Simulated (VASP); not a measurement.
# BeSiSb2 (Pmn2_1) in VASP: single point with HSE06

Aim: the single point of BeSiSb2 with HSE06.

Program: VASP 6.6.1. These are calculated values, not measurements. Logs are shortened: lines on timing, memory, paths and dates and some standing lists are left out, and cuts for length are marked.

## Step 1: The cell of the first run

It takes space group Pmn2_1 (No. 31, orthorhombic). Conventional cell: a = 4.090 Å, b = 7.034 Å, c = 6.701 Å, α = 90.00°, β = 90.00°, γ = 90.00°. Within 3.2 Å of Be (site symmetry m) lie 4 Sb at 2.41 to 2.44 Å. Sb (site symmetry m) has 3 Be at 2.41 to 2.42 Å and 1 Si at 2.54 Å within 3.2 Å. Sb (site symmetry m) has 1 Be at 2.44 Å and 3 Si at 2.61 to 2.63 Å within 3.2 Å. Si (site symmetry m) has 4 Sb at 2.54 to 2.63 Å within 3.4 Å.

## Step 2: Single point, HSE06

Contents of POSCAR:

```
BeSiSb2
1.0
    4.0904449032      0.0000000000      0.0000000000
    0.0000000000      7.0342918167      0.0000000000
    0.0000000000      0.0000000000      6.7009771915
Be Sb Si
2 4 2
Direct
    0.0000000000      0.0674334018     -0.0070860390
    0.5000000000      0.9325665982      0.4929139610
    0.0000000000      0.0589753901      0.6330563580
    0.5000000000      0.9410246099      0.1330563580
    0.5000000000      0.6066622250      0.6154436481
    0.0000000000      0.3933377750      0.1154436481
    0.5000000000      0.5994189268      0.0085860328
    0.0000000000      0.4005810732      0.5085860328
```

Contents of INCAR.step1:

```
SYSTEM = BeSiSb2
PREC = Accurate
ENCUT = 520
EDIFF = 1E-5
ISMEAR = -1
SIGMA = 0.03
LREAL = .False.
LASPH = .True.
NELM = 120
ALGO = Normal
ISIF = 2
LWAVE = .True.
NBANDS = 26
GGA = PE
GGA_COMPAT = .False.
LUSENCCL = .False.
```

Contents of INCAR.step2:

```
SYSTEM = BeSiSb2
PREC = Accurate
ENCUT = 520
EDIFF = 1E-6
ISMEAR = -1
SIGMA = 0.03
LREAL = .False.
LASPH = .True.
NELM = 120
ALGO = Normal
ISIF = 2
LWAVE = .False.
LCHARG = .True.
GGA = PE
LHFCALC = .True.
HFSCREEN = 0.2079
PRECFOCK = Normal
LELF = .True.
LVHAR = .True.
NBANDS = 26
ISTART = 1
GGA_COMPAT = .False.
LUSENCCL = .False.
```

Contents of KPOINTS:

```
regular mesh
0
Gamma
  4 2 2
  0 0 0
```

Potentials or basis: VASP PAW PBE potentials, release 64 (Be, Sb, Si).

The run is started by

```sh
$ cat potpaw_PBE.64/Be/POTCAR potpaw_PBE.64/Sb/POTCAR potpaw_PBE.64/Si/POTCAR > POTCAR
$ cp INCAR.step1 INCAR
$ mpirun -np 1 vasp_std > vasp.out
$ cp INCAR.step2 INCAR
$ mpirun -np 1 vasp_std > vasp.out
```

OUTCAR:

```text
SYSTEM = BeSiSb2
   PREC = Accurate
   ENCUT = 520
   EDIFF = 1E-6
   ISMEAR = -1
   LREAL = .False.
   LASPH = .True.
   NELM = 120
   ISIF = 2
   GGA = PE
   LHFCALC = .True.
   HFSCREEN = 0.2079
   PRECFOCK = Normal
   ISTART = 1

 ion  position               nearest neighbor table
   1  0.000  0.067  0.993-   3 2.41   4 2.42   4 2.42   6 2.44
   2  0.500  0.933  0.493-   4 2.41   3 2.42   3 2.42   5 2.44
   3  0.000  0.059  0.633-   1 2.41   2 2.42   2 2.42   8 2.54   5 3.78   5 3.78
   4  0.500  0.941  0.133-   2 2.41   1 2.42   1 2.42   7 2.54   6 3.78   6 3.78
   5  0.500  0.607  0.615-   2 2.44   8 2.61   8 2.61   7 2.63   3 3.78   3 3.78
   6  0.000  0.393  0.115-   1 2.44   7 2.61   7 2.61   8 2.63   4 3.78   4 3.78
   7  0.500  0.599  0.009-   4 2.54   6 2.61   6 2.61   5 2.63
   8  0.000  0.401  0.509-   3 2.54   5 2.61   5 2.61   6 2.63

  LATTYP: Found a simple orthorhombic cell.
 ALAT       =     4.0904449032
 B/A-ratio  =     1.6382025306
 C/A-ratio  =     1.7196886850

  Lattice vectors:

 A1 = (  -4.0904449032,   0.0000000000,   0.0000000000)
 A2 = (   0.0000000000,   0.0000000000,   6.7009771915)
 A3 = (   0.0000000000,   7.0342918167,   0.0000000000)

Analysis of symmetry for initial positions (statically):
=====================================================================
 Subroutine PRICEL returns:
 Original cell was already a primitive cell.

 Routine SETGRP: Setting up the symmetry group for a
 simple orthorhombic supercell.

 Subroutine GETGRP returns: Found  4 space group operations
 (whereof  2 operations were pure point group operations)
 out of a pool of  8 trial point group operations.

The static configuration has the point symmetry C_1h.
 The point group associated with its full space group is C_2v.

Analysis of symmetry for dynamics (positions and initial velocities):
=====================================================================
 Subroutine PRICEL returns:
 Original cell was already a primitive cell.

 Routine SETGRP: Setting up the symmetry group for a
 simple orthorhombic supercell.

 Subroutine GETGRP returns: Found  4 space group operations
 (whereof  2 operations were pure point group operations)
 out of a pool of  8 trial point group operations.

The dynamic configuration has the point symmetry C_1h.
 The point group associated with its full space group is C_2v.

 Subroutine INISYM returns: Found  4 space group operations
 (whereof  2 operations are pure point group operations),
 and found     1 'primitive' translations

----------------------------------------------------------------------------------------

                                     Primitive cell

  volume of cell :     192.8098

  direct lattice vectors                    reciprocal lattice vectors
     4.090444903  0.000000000  0.000000000     0.244472184  0.000000000  0.000000000
     0.000000000  7.034291817  0.000000000     0.000000000  0.142160722  0.000000000
     0.000000000  0.000000000  6.700977191     0.000000000  0.000000000  0.149231966

  length of vectors
     4.090444903  7.034291817  6.700977191     0.244472184  0.142160722  0.149231966

  position of ions in fractional coordinates (direct lattice)
     0.000000000  0.067433402  0.992913961
     0.500000000  0.932566598  0.492913961
     0.000000000  0.058975390  0.633056358
     0.500000000  0.941024610  0.133056358
     0.500000000  0.606662225  0.615443648
     0.000000000  0.393337775  0.115443648
     0.500000000  0.599418927  0.008586033
     0.000000000  0.400581073  0.508586033

  ion indices of the primitive-cell ions
   primitive index   ion index
                 1           1
                 2           2
                 3           3
                 4           4
                 5           5
                 6           6
                 7           7
                 8           8

----------------------------------------------------------------------------------------

 KPOINTS: regular mesh

Automatic generation of k-mesh.
 Grid dimensions read from file:
 generate k-points for:    4    2    2

 Generating k-lattice:

  Cartesian coordinates                     Fractional coordinates (reciprocal lattice)
     0.061118046  0.000000000  0.000000000     0.250000000  0.000000000  0.000000000
     0.000000000  0.071080361  0.000000000     0.000000000  0.500000000  0.000000000
     0.000000000  0.000000000  0.074615983     0.000000000  0.000000000  0.500000000

  Length of vectors
     0.061118046  0.071080361  0.074615983

  Shift w.r.t. Gamma in fractional coordinates (k-lattice)
     0.000000000  0.000000000  0.000000000

 Subroutine IBZKPT returns following result:
 ===========================================

 Found     12 irreducible k-points:

 Following reciprocal coordinates:
            Coordinates               Weight
  0.000000  0.000000  0.000000      1.000000
  0.250000  0.000000  0.000000      2.000000
  0.500000  0.000000  0.000000      1.000000
  0.000000  0.500000  0.000000      1.000000
  0.250000  0.500000  0.000000      2.000000
  0.500000  0.500000  0.000000      1.000000
  0.000000  0.000000  0.500000      1.000000
  0.250000  0.000000  0.500000      2.000000
  0.500000  0.000000  0.500000      1.000000
  0.000000  0.500000  0.500000      1.000000
  0.250000  0.500000  0.500000      2.000000
  0.500000  0.500000  0.500000      1.000000
   k-points           NKPTS =     12   k-points in BZ     NKDIM =     16   number of bands    NBANDS=     26
   number of dos      NEDOS =    301   number of ions     NIONS =      8
   total plane-waves  NPLWV =  81000
   dimension x,y,z NGX =    30 NGY =   54 NGZ =   50
   dimension x,y,z NGXF=    60 NGYF=  108 NGZF=  100
   ions per type =               2   4   2
   NGX,Y,Z   is equivalent  to a cutoff of  12.19, 12.76, 12.40 a.u.
   NGXF,Y,Z  is equivalent  to a cutoff of  24.39, 25.52, 24.81 a.u.
 SYSTEM =  BeSiSb2
   PREC   = accura    normal or accurate (medium, high low for compatibility)
   ISTART =      1    job   : 0-new  1-cont  2-samecut
   ICHARG =      0    charge: 1-file 2-atom 10-const
   ISPIN  =      1    spin polarized calculation?
   LNONCOLLINEAR =      F non collinear calculations
   LSORBIT =      F    spin-orbit coupling
   LASPH  =      T    aspherical Exc in radial PAW
   ENCUT  =  520.0 eV  38.22 Ry    6.18 a.u.   7.61 13.08 12.46*2*pi/ulx,y,z
   NELM   =    120;   NELMIN=  2; NELMDL=  0     # of ELM steps
   EDIFF  = 0.1E-05   stopping-criterion for ELM
   LREAL  =      F    real-space projection
   EDIFFG = 0.1E-04   stopping-criterion for IOM
   NSW    =      0    number of steps for IOM
   IBRION =     -1    ionic relax: 0-MD 1-quasi-New 2-CG
   NFREE  =      0    steps in history (QN), initial steepest desc. (CG)
   ISIF   =      2    stress and relaxation
   ISYM   =      3    0-nonsym 1-usesym 2-fastsym
   POTIM  = 0.5000    time-step for ionic-motion
   TEBEG  =    0.0;   TEEND  =   0.0 temperature during run
   PSTRESS=    0.0 pullay stress
   NELECT =      32.0000    total number of electrons
   NUPDOWN=      -1.0000    fix difference up-down
   EMIN   =  10.00;   EMAX   =-10.00  energy-range for DOS
   EFERMI =   0.00;   METHOD = LEGACY
   ISMEAR =    -1;   SIGMA  =   0.03  broadening in eV -4-tet -1-fermi 0-gaus
   EFERMI_NEDOS =   21; number of points for ismear=-14 and -15
   IALGO  =     38    algorithm
   IMIX   =      1    mixing-type and parameters
     AMIX     =   0.40;   BMIX     =  1.00
     AMIX_MAG =   1.60;   BMIX_MAG =  1.00
  volume/ion in A,a.u.               =      24.10       162.64
  Fermi-wavevector in a.u.,A,eV,Ry     =   0.899667  1.700124 11.012566  0.809401
  Thomas-Fermi vector in A             =   2.022529
   LORBIT       =      0    0 simple, 1 ext, 2 COOP (PROOUT), +10 PAW based schemes
   GGA     = PE    functional components
   LHFCALC =     T    Hartree Fock is set to
   PRECFOCK=normal    Normal, Fast or Accurate (Low or Medium for compatibility)
   ENCUT4O =  -1.0   cutoff for four orbital integrals eV
   NKREDX  =     1    reduce k-point grid by
   NKREDY  =     1    reduce k-point grid by
   NKREDZ  =     1    reduce k-point grid by
   AEXX    =    0.2500 exact exchange contribution
   HFSCREEN=    0.2079 screening length (either q_TF or 0.3 A-1)
   HFSCREENC=   0.2079 screening length for correlation (either q_TF or 0.3 A-1)
   ENCUTFOCK=  -1.0 apply spherical cutoff to Coloumb kernel
   IVDW    =     0    specifies the selected vdW correction
   LEPSILON=     F    determine dielectric tensor
   LRPA    =     F    only Hartree local field effects (RPA)
 non-spin polarized calculation
  energy-cutoff  :      520.00
  volume of cell :      192.81
 maximum number of plane-waves:      5228
  NGX = 24; NGY = 40; NGZ = 40

 number of electron      31.9999999 magnetization

 Free energy of the ion-electron system (eV)
  ---------------------------------------------------
  ext. energy  EPLUGINS =         0.00000000
  ---------------------------------------------------
  free energy    TOTEN  =       -39.84081114 eV

  energy without entropy =      -39.84041172  energy(sigma->0) =      -39.84061143

 E-fermi :   5.9644     XC(G=0):  -7.6409

 val. band max:        5.8166374454   @ k =   0.0000   0.0000   0.0000
 cond. band min:       6.1124587061   @ k =   0.0000   0.0000   0.0000
 fundamental gap:      0.2958212606
 Fermi energy:         5.9644490178

 k-point     1 :       0.0000    0.0000    0.0000
  band No.  band energies     occupation
      1      -7.9872      2.00000
      2      -5.9183      2.00000
      3      -5.1911      2.00000
      4      -4.5912      2.00000
      5      -2.9662      2.00000
      6      -1.0267      2.00000
[... 18 lines left out ...]
     25      10.2823      0.00000
     26      10.3299      0.00000

 k-point     2 :       0.2500    0.0000    0.0000
  band No.  band energies     occupation
      1      -7.4676      2.00000
      2      -5.4292      2.00000
      3      -4.8075      2.00000
      4      -4.7982      2.00000
      5      -2.7028      2.00000
      6      -1.2789      2.00000
[... 282 lines left out ...]
 k-point    12 :       0.5000    0.5000    0.5000
  band No.  band energies     occupation
      1      -5.7046      2.00000
      2      -5.7046      2.00000
      3      -4.8574      2.00000
      4      -4.8574      2.00000
      5      -2.9847      2.00000
      6      -2.9847      2.00000
[... 18 lines left out ...]
     25      11.9470      0.00000
     26      11.9470      0.00000

------------------------ aborting loop because EDIFF is reached ----------------------------------------

  FORCE on cell =-STRESS in cart. coord.  units (eV):
  Direction    XX          YY          ZZ          XY          YZ          ZX
  --------------------------------------------------------------------------------------
  -------------------------------------------------------------------------------------
  Total        1.1008046     -0.5400541     -0.8849191      0.0000000      0.0000000      0.0000000
  in kB        9.1472749     -4.4876482     -7.3533470      0.0000000      0.0000000      0.0000000
  external PRESSURE =      -0.8979067 kB  Pullay stress =       0.0000000 kB

 VOLUME and BASIS-vectors are now :
 -----------------------------------------------------------------------------
  energy-cutoff  :      520.00
  volume of cell :      192.81
      direct lattice vectors                 reciprocal lattice vectors
     4.090444903  0.000000000  0.000000000     0.244472184  0.000000000  0.000000000
     0.000000000  7.034291817  0.000000000     0.000000000  0.142160722  0.000000000
     0.000000000  0.000000000  6.700977191     0.000000000  0.000000000  0.149231966

 POSITION                                       TOTAL-FORCE (eV/Angst)
 -----------------------------------------------------------------------------------
      0.00000      0.47435      6.65349         0.000000      0.107548     -0.084705
      2.04522      6.55995      3.30301         0.000000     -0.107548     -0.084705
      0.00000      0.41485      4.24210         0.000000      0.240458      0.043826
      2.04522      6.61944      0.89161         0.000000     -0.240458      0.043826
      2.04522      4.26744      4.12407         0.000000     -0.179761      0.036534
      0.00000      2.76685      0.77359         0.000000      0.179761      0.036534
      2.04522      4.21649      0.05753         0.000000     -0.050281      0.004345
      0.00000      2.81780      3.40802         0.000000      0.050281      0.004345
 -----------------------------------------------------------------------------------
    total drift:                                0.000000     -0.000000      0.000844

  FREE ENERGIE OF THE ION-ELECTRON SYSTEM (eV)
  ---------------------------------------------------
  free  energy   TOTEN  =       -39.8408111361 eV

  energy  without entropy=      -39.8404117197  energy(sigma->0) =      -39.84061143
```

Run time: 8.8 min. Hardware: 1 × NVIDIA H100 80GB with 1 thread of AMD EPYC 7R13 (Zen 3), shared host; peak memory 1.3 GiB.

What came out:

```yaml
Free_energy: -39.8408 eV
Pressure: -0.1 GPa
Largest_force: 0.244 eV/Å
Band_gap_on_the_k_mesh: 0.30 eV
```

Forces on the atoms (eV/Å):
```
Be   0.000  0.108 -0.085
Be   0.000 -0.108 -0.085
Sb   0.000  0.240  0.044
Sb   0.000 -0.240  0.044
Sb   0.000 -0.180  0.037
Sb   0.000  0.180  0.037
Si   0.000 -0.050  0.004
Si   0.000  0.050  0.004
```

Stress tensor (GPa, compression positive):
```
 0.91  0.00  0.00
 0.00 -0.45  0.00
 0.00  0.00 -0.74
```

Caveat: the k points lie up to 0.47 Å⁻¹ apart; the PAW data sets were made with another functional, which shifts forces and pressure a little; spin-orbit coupling is left out, which moves the levels of the heavy elements. A k mesh can miss the band edges.
